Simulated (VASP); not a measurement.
Calculation: vdW-DF2, VASP's PBE PAW potentials (set 64) (plane waves; VASP 6.6.1).

Input for VASP

**POSCAR**
```
AlB2
3.0159390
  0.5000001161  -0.8660254498   0.0000000000
  0.5000001161   0.8660254498   0.0000000000
  0.0000000000   0.0000000000   1.1084840927
Al B
1 2
Cart
  0.0000000000   0.0000000000   0.0000000000
  0.5000001161   0.2886757273   0.5542420463
  0.5000001161  -0.2886757273   0.5542420463
```

### INCAR
```
SYSTEM=AlB2
PREC=Accurate; ENCUT=520; LREAL=.FALSE.
LASPH=.TRUE.; ICHARG=11
EDIFF=1E-7; NELM=100; ALGO=Normal
ISMEAR=0; SIGMA=0.05
GGA=ML; LUSE_VDW=.TRUE.; AGGAC=0.0
ZAB_VDW=-1.8867
LWAVE=.FALSE.; LCHARG=.FALSE.; LORBIT=11
```

KPOINTS:
```
k-points along high-symmetry lines
10
Line-mode
Reciprocal
  0.000000   0.000000   0.000000 ! GAMMA
  0.000000   0.500000   0.000000 ! M

  0.000000   0.500000   0.000000 ! M
 -0.333333   0.666667   0.000000 ! K

 -0.333333   0.666667   0.000000 ! K
  0.000000   0.000000   0.000000 ! GAMMA

  0.000000   0.000000   0.000000 ! GAMMA
  0.000000   0.000000   0.500000 ! A

  0.000000   0.000000   0.500000 ! A
  0.000000   0.500000   0.500000 ! L

  0.000000   0.500000   0.500000 ! L
 -0.333333   0.666667   0.500000 ! H

 -0.333333   0.666667   0.500000 ! H
  0.000000   0.000000   0.500000 ! A

  0.000000   0.500000   0.500000 ! L
  0.000000   0.500000   0.000000 ! M

 -0.333333   0.666667   0.500000 ! H
 -0.333333   0.666667   0.000000 ! K
```

POTCAR, in this order: Al B (PBE.64 set). Program: vasp_std. Read from the step before: CHGCAR.

Output

### OSZICAR
```
       N       E                     dE             d eps       ncg     rms          rms(c)
DAV:   1     0.117737704769E+02    0.11774E+02   -0.36979E+03  1472   0.859E+02
DAV:   2    -0.112105351326E+02   -0.22984E+02   -0.21479E+02  2072   0.114E+02
DAV:   3    -0.115340203444E+02   -0.32349E+00   -0.31995E+00  1992   0.157E+01
DAV:   4    -0.115349117135E+02   -0.89137E-03   -0.89134E-03  2128   0.743E-01
DAV:   5    -0.115349157888E+02   -0.40753E-05   -0.40763E-05  2048   0.378E-02
DAV:   6    -0.115349158410E+02   -0.52202E-07   -0.51548E-07  2160   0.348E-03
   1 F= -.11534916E+02 E0= -.11534489E+02  d E =-.853377E-03
```

File OUTCAR:
```
 val. band max:        9.0727431637   @ k =  -0.1852   0.3704   0.5000

 cond. band min:       9.1330997705   @ k =  -0.2593   0.5185   0.5000



 k-point     1 :       0.0000    0.0000    0.0000
  band No.  band energies     occupation
      1      -5.6764      2.00000
      2       4.4687      2.00000
      3       8.1610      2.00000
      4       8.1611      2.00000
      5       8.7676      2.00000
      6      13.3251      0.00000
      7      13.3252      0.00000
      8      16.7705      0.00000

 k-point     2 :       0.0000    0.0556    0.0000
  band No.  band energies     occupation
      1      -5.6193      2.00000
      2       4.5275      2.00000
      3       7.8403      2.00000
      4       7.9908      2.00000
      5       8.8192      2.00000
      6      13.2731      0.00000
      7      13.6030      0.00000
      8      16.8585      0.00000

 k-point     3 :       0.0000    0.1111    0.0000
  band No.  band energies     occupation
      1      -5.4481      2.00000
      2       4.7035      2.00000
      3       7.0050      2.00000
      4       7.5708      2.00000
      5       8.9766      1.99973
      6      13.0939      0.00000
      7      14.3413      0.00000
      8      17.0741      0.00000

 k-point     4 :       0.0000    0.1667    0.0000
  band No.  band energies     occupation
      1      -5.1635      2.00000
      2       4.9955      2.00000
      3       5.8852      2.00000
      4       7.0547      2.00000
      5       9.2387      0.00016
      6      12.8065      0.00000
      7      15.3714      0.00000
      8      16.9214      0.00000

 k-point     5 :       0.0000    0.2222    0.0000
  band No.  band energies     occupation
      1      -4.7665      2.00000
      2       4.6473      2.00000
      3       5.4012      2.00000
      4       6.5440      2.00000
      5       9.6025      0.00000
      6      12.4792      0.00000
      7      15.7597      0.00000
      8      16.5582      0.00000
...
```

The density is held fixed in this step, so its total energy and stress have no physical meaning.

The compound is AlB2 in the AlB2 type structure. It was relaxed first. The electron count is odd and the run is not spin-polarised, which forces a metal.
